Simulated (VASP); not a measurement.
Level of theory: MS2 meta-GGA, VASP's PBE PAW potentials (set 64) (plane waves; VASP).

Input for VASP

INCAR:
```
SYSTEM  =  Gd
PREC  =  Accurate; ENCUT  =  520; LREAL  =  .FALSE.
LASPH  =  .TRUE.
EDIFF  =  1E-7; NELM  =  100; ALGO  =  Normal
LMAXMIX  =  6; LMIXTAU  =  .TRUE.
ISMEAR  =  1; SIGMA  =  0.1
METAGGA  =  MS2
IBRION  =  2; NSW  =  30; ISIF  =  4
EDIFFG  =  -0.01
LWAVE  =  .FALSE.; LCHARG  =  .FALSE.
```

### KPOINTS
```
Regular mesh
0
gamma
 12 12 7
```

POSCAR:
```
Gd
1
    1.8118046984    -3.1381375807     0.0000000000
    1.8118046984     3.1381375807     0.0000000000
    0.0000000000     0.0000000000     5.6730278147
Gd
2
Direct
  0.3333330000   0.6666670000   0.2500000000
  0.6666670000   0.3333330000   0.7500000000
```

POTCAR, in this order: Gd_3 (PBE.64 set). Program: vasp_std.

What VASP printed:

OSZICAR:
```
       N       E                     dE             d eps       ncg     rms          rms(c)
DAV:   1     0.566866132578E+02    0.56687E+02   -0.89891E+03  1976   0.126E+03
DAV:   2     0.914559333707E+01   -0.47541E+02   -0.46449E+02  2176   0.244E+02
DAV:   3     0.744947478123E+01   -0.16961E+01   -0.16001E+01  2642   0.285E+01
DAV:   4     0.741832977284E+01   -0.31145E-01   -0.30982E-01  2487   0.394E+00
DAV:   5     0.741719016960E+01   -0.11396E-02   -0.11393E-02  3034   0.503E-01    0.295E+01
DAV:   6     0.134746858987E+02    0.60575E+01   -0.57727E+00  1976   0.273E+01    0.129E+01
DAV:   7     0.160136470782E+02    0.25390E+01   -0.17995E+00  2086   0.123E+01    0.105E+00
DAV:   8     0.156132891186E+02   -0.40036E+00   -0.33542E-01  2016   0.580E+00    0.254E+00
DAV:   9     0.157199160616E+02    0.10663E+00   -0.17313E-01  1986   0.400E+00    0.175E+00
DAV:  10     0.155767155976E+02   -0.14320E+00   -0.76417E-02  1996   0.274E+00    0.590E-01
DAV:  11     0.155812026340E+02    0.44870E-02   -0.50429E-02  1986   0.199E+00    0.394E-01
DAV:  12     0.155798908335E+02   -0.13118E-02   -0.12155E-02  2146   0.145E+00    0.103E-01
DAV:  13     0.155739162967E+02   -0.59745E-02   -0.20090E-02  1986   0.167E+00    0.104E-01
DAV:  14     0.155725253642E+02   -0.13909E-02   -0.37953E-03  2036   0.577E-01    0.118E-01
DAV:  15     0.155730564421E+02    0.53108E-03   -0.12207E-03  2091   0.287E-01    0.143E-01
DAV:  16     0.155726693841E+02   -0.38706E-03   -0.29856E-04  2061   0.169E-01    0.709E-02
DAV:  17     0.155722553536E+02   -0.41403E-03   -0.22482E-03  1996   0.416E-01    0.822E-02
DAV:  18     0.155722716047E+02    0.16251E-04   -0.37703E-04  1996   0.166E-01    0.536E-02
DAV:  19     0.155722501069E+02   -0.21498E-04   -0.26334E-05  2306   0.431E-02    0.274E-02
DAV:  20     0.155722485620E+02   -0.15449E-05   -0.40805E-07  2969   0.444E-03    0.279E-02
DAV:  21     0.155722595886E+02    0.11027E-04   -0.36988E-06  2076   0.186E-02    0.144E-02
DAV:  22     0.155722569371E+02   -0.26515E-05   -0.11101E-06  2071   0.981E-03    0.183E-02
DAV:  23     0.155722427396E+02   -0.14198E-04   -0.39470E-06  2016   0.164E-02    0.733E-03
DAV:  24     0.155722093514E+02   -0.33388E-04   -0.28896E-05  2006   0.499E-02    0.170E-02
DAV:  25     0.155722033259E+02   -0.60255E-05   -0.22530E-05  1996   0.397E-02    0.245E-02
DAV:  26     0.155722070516E+02    0.37257E-05   -0.33760E-06  2006   0.193E-02    0.242E-02
DAV:  27     0.155722158751E+02    0.88234E-05   -0.17924E-06  2071   0.122E-02    0.162E-02
DAV:  28     0.155722215670E+02    0.56919E-05   -0.29618E-07  2291   0.585E-03    0.531E-03
DAV:  29     0.155722222167E+02    0.64978E-06   -0.13385E-07  1979   0.352E-03    0.128E-03
DAV:  30     0.155722232927E+02    0.10760E-05   -0.22754E-08  1038   0.168E-03    0.187E-04
DAV:  31     0.155722233238E+02    0.31103E-07   -0.59760E-09  1028   0.793E-04
   1 F= 0.15572223E+02 E0= 0.15572479E+02  d E =0.155722E+02
       N       E                     dE             d eps       ncg     rms          rms(c)
DAV:   1     0.155721477640E+02   -0.75529E-04   -0.33657E-03  1996   0.428E-01    0.358E-02
DAV:   2     0.155721927874E+02    0.45023E-04   -0.48496E-05  2351   0.630E-02    0.220E-02
DAV:   3     0.155721941207E+02    0.13333E-05   -0.40051E-05  2146   0.451E-02    0.165E-02
DAV:   4     0.155722045438E+02    0.10423E-04   -0.16215E-05  2523   0.478E-02    0.668E-03
DAV:   5     0.155721948223E+02   -0.97215E-05   -0.62533E-06  2411   0.286E-02    0.245E-03
DAV:   6     0.155721941509E+02   -0.67144E-06   -0.95685E-07  2640   0.994E-03    0.406E-04
DAV:   7     0.155721940173E+02   -0.13359E-06   -0.21032E-07  2054   0.488E-03    0.895E-04
DAV:   8     0.155721940654E+02    0.48128E-07   -0.32739E-08  1008   0.178E-03
   2 F= 0.15572194E+02 E0= 0.15572487E+02  d E =-.292584E-04
```

File OUTCAR:
```
------------------------ aborting loop because EDIFF is reached ----------------------------------------
  FORCE on cell =-STRESS in cart. coord.  units (eV):
  Direction    XX          YY          ZZ          XY          YZ          ZX
  --------------------------------------------------------------------------------------
  Total       -0.5387116     -0.5387116     -0.5154308      0.0000000      0.0000000      0.0000000
  in kB      -13.3794626    -13.3794608    -12.8012591      0.0000000      0.0000000      0.0000000
  external PRESSURE =     -13.1867275 kB  Pullay stress =       0.0000000 kB
  volume of cell :       64.51
      direct lattice vectors                 reciprocal lattice vectors
     1.811095617 -3.136909422  0.000000000     0.276075981 -0.159392553 -0.000000000
     1.811095617  3.136909422  0.000000000     0.276075981  0.159392553  0.000000000
     0.000000000 -0.000000000  5.677470888     0.000000000  0.000000000  0.176134765
 POSITION                                       TOTAL-FORCE (eV/Angst)
 -----------------------------------------------------------------------------------
      1.81110      1.04564      1.41937        -0.000000      0.000000      0.000000
      1.81110     -1.04564      4.25810         0.000000     -0.000000      0.000000
 -----------------------------------------------------------------------------------
    total drift:                                0.000000      0.000127     -0.000010
  FREE ENERGIE OF THE ION-ELECTRON SYSTEM (eV)
  ---------------------------------------------------
  free  energy   TOTEN  =        15.5721940654 eV

  energy  without entropy=       15.5730735744  energy(sigma->0) =       15.57248724

 reached required accuracy - stopping structural energy minimisation
```
(Selected blocks of OUTCAR.)

File CONTCAR:
```
Gd
   1.00000000000000
     1.8110956172863764   -3.1369094218083391    0.0000000000000000
     1.8110956172863764    3.1369094218083391    0.0000000000000000
     0.0000000000000000   -0.0000000000000000    5.6774708879781803
  Gd
     2
Direct
     0.3333330000000032    0.6666669999999968    0.2500000000000000
     0.6666669999999968    0.3333330000000032    0.7500000000000000
```

File OUTCAR:
```
 val. band max:        3.2177913651   @ k =   0.2500   0.1667   0.4286

 cond. band min:       3.2252080689   @ k =   0.2500   0.2500   0.4286


 Fermi energy:         3.2247676756

 k-point     1 :       0.0000    0.0000    0.0000
  band No.  band energies     occupation
      1     -19.0927      2.00000
      2     -18.3940      2.00000
      3     -18.3940      2.00000
      4     -18.2617      2.00000
      5     -18.2616      2.00000
      6     -18.2004      2.00000
      7      -1.6348      2.00000
      8       1.0933      2.00000
      9       4.8065     -0.00000
     10       4.9722     -0.00000
     11       4.9722     -0.00000
     12       5.3162      0.00000
     13       5.6796      0.00000

 k-point     2 :       0.0833    0.0000    0.0000
  band No.  band energies     occupation
      1     -19.0745      2.00000
      2     -18.4321      2.00000
      3     -18.4070      2.00000
      4     -18.3022      2.00000
      5     -18.2663      2.00000
      6     -18.2091      2.00000
      7      -1.4615      2.00000
      8       1.2580      2.00000
      9       4.5479     -0.00000
     10       4.5623     -0.00000
     11       5.1373     -0.00000
     12       5.4832      0.00000
     13       5.6329      0.00000

 k-point     3 :       0.1667    0.0000    0.0000
  band No.  band energies     occupation
      1     -19.0223      2.00000
      2     -18.5363      2.00000
      3     -18.4410      2.00000
      4     -18.4096      2.00000
      5     -18.2802      2.00000
      6     -18.2353      2.00000
      7      -0.9712      2.00000
      8       1.6874      2.00000
      9       3.9272     -0.00000
     10       3.9696     -0.00000
     11       5.0752     -0.00000
     12       5.6212      0.00000
     13       5.6249      0.00000

 k-point     4 :       0.2500    0.0000    0.0000
  band No.  band energies     occupation
      1     -18.9431      2.00000
      2     -18.6786      2.00000
      3     -18.5484      2.00000
...
```

The 4f electrons are frozen in the core of the lanthanide potential, so the 4f levels and their magnetism are missing. The run is also not spin-polarised, whereas real Gd is a ferromagnetic metal.

The crystal is elemental Gd in the hcp structure. This cell is one point of a volume scan, at 1.03 of the reference volume. Symmetry was kept, so distortions that lower it aren't found.
